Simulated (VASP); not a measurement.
OSZICAR of a VASP run on Hf32FO63:

### OSZICAR
```
...
RMM:   4    -0.981723955570E+03    0.94315E-06   -0.16863E-05   367   0.600E-03
  11 F= -.98172396E+03 E0= -.98172396E+03  d E =-.113727E-01
       N       E                     dE             d eps       ncg     rms          rms(c)
DAV:   1    -0.981719705752E+03    0.42508E-02   -0.63270E+00   642   0.471E+00    0.627E-01
RMM:   2    -0.981731235435E+03   -0.11530E-01   -0.13341E-01   618   0.617E-01    0.241E-01
RMM:   3    -0.981730782394E+03    0.45304E-03   -0.10898E-02   662   0.171E-01    0.138E-01
RMM:   4    -0.981730511521E+03    0.27087E-03   -0.29993E-03   620   0.799E-02    0.403E-02
RMM:   5    -0.981730579052E+03   -0.67531E-04   -0.94195E-04   744   0.337E-02    0.357E-02
RMM:   6    -0.981730580109E+03   -0.10569E-05   -0.67866E-05   493   0.114E-02
  12 F= -.98173058E+03 E0= -.98173058E+03  d E =-.662454E-02
       N       E                     dE             d eps       ncg     rms          rms(c)
DAV:   1    -0.981730571016E+03    0.80362E-05   -0.73148E-03   732   0.161E-01    0.233E-02
RMM:   2    -0.981730584432E+03   -0.13416E-04   -0.16229E-04   618   0.218E-02    0.925E-03
RMM:   3    -0.981730583930E+03    0.50187E-06   -0.10706E-05   365   0.580E-03    0.495E-03
RMM:   4    -0.981730583652E+03    0.27823E-06   -0.35826E-06   363   0.283E-03
  13 F= -.98173058E+03 E0= -.98173058E+03  d E =-.662808E-02
       N       E                     dE             d eps       ncg     rms          rms(c)
DAV:   1    -0.981728324694E+03    0.22592E-02   -0.35706E+00   642   0.356E+00    0.460E-01
RMM:   2    -0.981734813227E+03   -0.64885E-02   -0.74770E-02   618   0.466E-01    0.183E-01
RMM:   3    -0.981734638726E+03    0.17450E-03   -0.62669E-03   671   0.129E-01    0.109E-01
RMM:   4    -0.981734506372E+03    0.13235E-03   -0.15220E-03   619   0.599E-02    0.311E-02
RMM:   5    -0.981734536877E+03   -0.30505E-04   -0.45346E-04   711   0.240E-02    0.263E-02
RMM:   6    -0.981734537903E+03   -0.10267E-05   -0.35717E-05   426   0.831E-03
  14 F= -.98173454E+03 E0= -.98173454E+03  d E =-.395425E-02
       N       E                     dE             d eps       ncg     rms          rms(c)
DAV:   1    -0.981734539177E+03   -0.22999E-05   -0.65038E-04   642   0.478E-02    0.846E-03
RMM:   2    -0.981734540340E+03   -0.11637E-05   -0.17773E-05   368   0.742E-03    0.463E-03
RMM:   3    -0.981734540271E+03    0.69405E-07   -0.18893E-06   363   0.228E-03    0.278E-03
RMM:   4    -0.981734540204E+03    0.67150E-07   -0.25983E-07   148   0.126E-03
  15 F= -.98173454E+03 E0= -.98173454E+03  d E =-.395655E-02
       N       E                     dE             d eps       ncg     rms          rms(c)
DAV:   1    -0.981734120911E+03    0.41936E-03   -0.15298E+00   633   0.242E+00    0.288E-01
RMM:   2    -0.981736836184E+03   -0.27153E-02   -0.31049E-02   618   0.312E-01    0.115E-01
RMM:   3    -0.981736790446E+03    0.45738E-04   -0.26033E-03   660   0.861E-02    0.691E-02
RMM:   4    -0.981736750732E+03    0.39714E-04   -0.64105E-04   618   0.397E-02    0.202E-02
RMM:   5    -0.981736765994E+03   -0.15262E-04   -0.19591E-04   664   0.156E-02    0.177E-02
RMM:   6    -0.981736766734E+03   -0.73968E-06   -0.13537E-05   368   0.537E-03
  16 F= -.98173677E+03 E0= -.98173677E+03  d E =-.222653E-02
       N       E                     dE             d eps       ncg     rms          rms(c)
DAV:   1    -0.981736722628E+03    0.43366E-04   -0.63340E-02   687   0.492E-01    0.579E-02
RMM:   2    -0.981736834381E+03   -0.11175E-03   -0.12778E-03   618   0.632E-02    0.234E-02
RMM:   3    -0.981736832423E+03    0.19580E-05   -0.10953E-04   624   0.176E-02    0.141E-02
RMM:   4    -0.981736831294E+03    0.11294E-05   -0.27651E-05   399   0.807E-03
  17 F= -.98173683E+03 E0= -.98173683E+03  d E =-.229109E-02
       N       E                     dE             d eps       ncg     rms          rms(c)
DAV:   1    -0.981735872917E+03    0.95951E-03   -0.12614E+00   618   0.229E+00    0.281E-01
RMM:   2    -0.981738024593E+03   -0.21517E-02   -0.25609E-02   618   0.298E-01    0.113E-01
RMM:   3    -0.981737955559E+03    0.69033E-04   -0.23536E-03   663   0.830E-02    0.665E-02
RMM:   4    -0.981737915124E+03    0.40436E-04   -0.67403E-04   620   0.393E-02    0.197E-02
RMM:   5    -0.981737931060E+03   -0.15937E-04   -0.21316E-04   675   0.161E-02    0.174E-02
RMM:   6    -0.981737931358E+03   -0.29740E-06   -0.13855E-05   369   0.551E-03
  18 F= -.98173793E+03 E0= -.98173793E+03  d E =-.110006E-02
       N       E                     dE             d eps       ncg     rms          rms(c)
DAV:   1    -0.981737915492E+03    0.15568E-04   -0.29040E-02   696   0.348E-01    0.437E-02
RMM:   2    -0.981737965650E+03   -0.50158E-04   -0.60140E-04   618   0.457E-02    0.175E-02
RMM:   3    -0.981737963701E+03    0.19488E-05   -0.49484E-05   476   0.125E-02    0.102E-02
RMM:   4    -0.981737962586E+03    0.11146E-05   -0.15930E-05   363   0.611E-03
  19 F= -.98173796E+03 E0= -.98173796E+03  d E =-.113129E-02
       N       E                     dE             d eps       ncg     rms          rms(c)
DAV:   1    -0.981737713191E+03    0.25051E-03   -0.56442E-01   624   0.158E+00    0.193E-01
RMM:   2    -0.981738667236E+03   -0.95405E-03   -0.11106E-02   618   0.205E-01    0.770E-02
RMM:   3    -0.981738644853E+03    0.22383E-04   -0.10067E-03   658   0.565E-02    0.437E-02
RMM:   4    -0.981738626674E+03    0.18179E-04   -0.28454E-04   620   0.264E-02    0.130E-02
RMM:   5    -0.981738633199E+03   -0.65242E-05   -0.88209E-05   565   0.108E-02
  20 F= -.98173863E+03 E0= -.98173863E+03  d E =-.670612E-03
       N       E                     dE             d eps       ncg     rms          rms(c)
DAV:   1    -0.981738629010E+03   -0.23357E-05   -0.30937E-03   732   0.117E-01    0.154E-02
RMM:   2    -0.981738634299E+03   -0.52890E-05   -0.64686E-05   565   0.155E-02    0.765E-03
RMM:   3    -0.981738634120E+03    0.17934E-06   -0.71061E-06   361   0.476E-03    0.441E-03
RMM:   4    -0.981738634138E+03   -0.18030E-07   -0.23369E-06   347   0.224E-03
  21 F= -.98173863E+03 E0= -.98173863E+03  d E =-.671551E-03
       N       E                     dE             d eps       ncg     rms          rms(c)
DAV:   1    -0.981738364592E+03    0.26953E-03   -0.43147E-01   624   0.139E+00    0.152E-01
RMM:   2    -0.981739077187E+03   -0.71260E-03   -0.81650E-03   618   0.177E-01    0.607E-02
RMM:   3    -0.981739080601E+03   -0.34135E-05   -0.80058E-04   669   0.488E-02    0.359E-02
RMM:   4    -0.981739068837E+03    0.11764E-04   -0.17425E-04   620   0.215E-02    0.109E-02
RMM:   5    -0.981739072424E+03   -0.35864E-05   -0.45773E-05   450   0.825E-03
  22 F= -.98173907E+03 E0= -.98173907E+03  d E =-.438286E-03
       N       E                     dE             d eps       ncg     rms          rms(c)
DAV:   1    -0.981739073180E+03   -0.43429E-05   -0.11826E-05   444   0.591E-03    0.425E-03
RMM:   2    -0.981739073247E+03   -0.67179E-07   -0.26580E-06   325   0.263E-03    0.282E-03
RMM:   3    -0.981739073304E+03   -0.56869E-07   -0.12353E-06   268   0.176E-03    0.112E-03
RMM:   4    -0.981739073301E+03    0.32669E-08   -0.13404E-07   117   0.102E-03
  23 F= -.98173907E+03 E0= -.98173907E+03  d E =-.439163E-03
       N       E                     dE             d eps       ncg     rms          rms(c)
DAV:   1    -0.981738893761E+03    0.17954E-03   -0.26541E-01   618   0.108E+00    0.137E-01
RMM:   2    -0.981739312902E+03   -0.41914E-03   -0.52236E-03   618   0.141E-01    0.586E-02
RMM:   3    -0.981739301824E+03    0.11078E-04   -0.55362E-04   666   0.398E-02    0.341E-02
RMM:   4    -0.981739292456E+03    0.93682E-05   -0.15436E-04   610   0.196E-02    0.102E-02
RMM:   5    -0.981739294959E+03   -0.25027E-05   -0.42125E-05   440   0.788E-03
  24 F= -.98173929E+03 E0= -.98173929E+03  d E =-.221658E-03
       N       E                     dE             d eps       ncg     rms          rms(c)
DAV:   1    -0.981739301971E+03   -0.95153E-05   -0.16795E-02   642   0.271E-01    0.352E-02
RMM:   2    -0.981739326283E+03   -0.24312E-04   -0.32423E-04   618   0.352E-02    0.145E-02
RMM:   3    -0.981739324735E+03    0.15484E-05   -0.28109E-05   395   0.971E-03    0.826E-03
RMM:   4    -0.981739323821E+03    0.91330E-06   -0.92399E-06   361   0.475E-03
  25 F= -.98173932E+03 E0= -.98173932E+03  d E =-.250521E-03
       N       E                     dE             d eps       ncg     rms          rms(c)
DAV:   1    -0.981739208477E+03    0.11626E-03   -0.17574E-01   618   0.880E-01    0.119E-01
RMM:   2    -0.981739487193E+03   -0.27872E-03   -0.34455E-03   618   0.115E-01    0.498E-02
RMM:   3    -0.981739476605E+03    0.10588E-04   -0.34322E-04   656   0.323E-02    0.275E-02
RMM:   4    -0.981739471930E+03    0.46756E-05   -0.10464E-04   564   0.156E-02    0.821E-03
RMM:   5    -0.981739473625E+03   -0.16953E-05   -0.26560E-05   406   0.648E-03
  26 F= -.98173947E+03 E0= -.98173947E+03  d E =-.149804E-03
       N       E                     dE             d eps       ncg     rms          rms(c)
DAV:   1    -0.981739476729E+03   -0.47990E-05   -0.12304E-02   642   0.233E-01    0.321E-02
RMM:   2    -0.981739495191E+03   -0.18462E-04   -0.23913E-04   618   0.303E-02    0.130E-02
RMM:   3    -0.981739493939E+03    0.12513E-05   -0.19406E-05   369   0.833E-03    0.713E-03
RMM:   4    -0.981739493437E+03    0.50243E-06   -0.66992E-06   360   0.400E-03
  27 F= -.98173949E+03 E0= -.98173949E+03  d E =-.169615E-03
```

### Question
Which electronic solver shows in the log?

### Answer
Each ionic step opens with blocked Davidson (DAV) and then goes on with RMM-DIIS (RMM). The INCAR had ALGO = Fast, which combines the two.

### Question
Can the final energy be trusted as converged?

### Answer
Self-consistency was reached. It stopped with EDIFF = 1E-5, NELM = 100, NSW = 60 and EDIFFG = -0.03 after 27 ionic steps (PBE GGA, plane waves, VASP's PBE PAW potentials (set 64)).  The cell is charged, with a uniform compensating background. The supercell is sampled at Γ alone, which is coarse: total energies, pressure and levels can be off, energies of defects by several tenths of an eV.

The cell is a supercell of monoclinic HfO2 (P2_1/c) with one oxygen replaced by fluorine: F_O4, charge +1. The run is not spin-polarised, so no state with unpaired spins was tried.
